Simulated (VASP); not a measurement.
Level of theory: PBEsol GGA, VASP's PBE PAW potentials (set 64) (plane waves; VASP).

VASP ran on this input.

File POSCAR:
```
MoSe2
22.012240
  0.1484232877   0.0000000000   0.0000000000
 -0.0742116438   0.1285383235   0.0000000000
  0.0000000000   0.0000000000   1.0000000139
Mo Se
2 4
Cartesian
  0.0742117181   0.0428460650   0.1472527849
 -0.0000000742   0.0856922585   0.8527472289
 -0.0000000742   0.0856922585   0.2229046165
  0.0742117181   0.0428460650   0.7770953974
  0.0742117181   0.0428460650   0.9285425834
 -0.0000000742   0.0856922585   0.0714574305
```

**KPOINTS**
```
Automatic mesh
0
Gamma
9 9 2
0 0 0
```

INCAR:
```
! general
SYSTEM  = MoSe2
PREC    = Accurate
ENCUT   = 400   ! plane-wave cut-off (eV)
LREAL   = .False.   ! projection in real space or not
LASPH   = .True.

! electronic loop
EDIFF   = 1E-7   ! SCF stop (eV)
NELM    = 100
ALGO    = Normal   ! blocked Davidson
LMAXMIX = 4   ! l cut-off of mixed one-centre charges

! smearing
ISMEAR  = -5   ! tetrahedra, Bloechl

! functional
GGA     = PS

! ions
ISIF    = 2   ! forces and stress, cell fixed

! output
LWAVE   = .False.
LCHARG  = .True.
LORBIT  = 11
NEDOS   = 601

! other
LEFG    = .True.
```

POTCAR, in this order: Mo_sv Se (PBE.64 set). Program: vasp_std.

Task: What will the output report for the number of irreducible k-points (NKPTS), number of bands (NBANDS), largest plane-wave count, number of space-group operations, FFT grid (NGX, NGY, NGZ)?

Result: 
* **number of irreducible k-points (NKPTS)**: 24
* **number of bands (NBANDS)**: 31
* **largest plane-wave count**: 3743
* **number of space-group operations**: 12
* **FFT grid (NGX, NGY, NGZ)**: 24 × 24 × 144

The cell is a sheet with vacuum, built from a database entry that may be metastable or hypothetical.
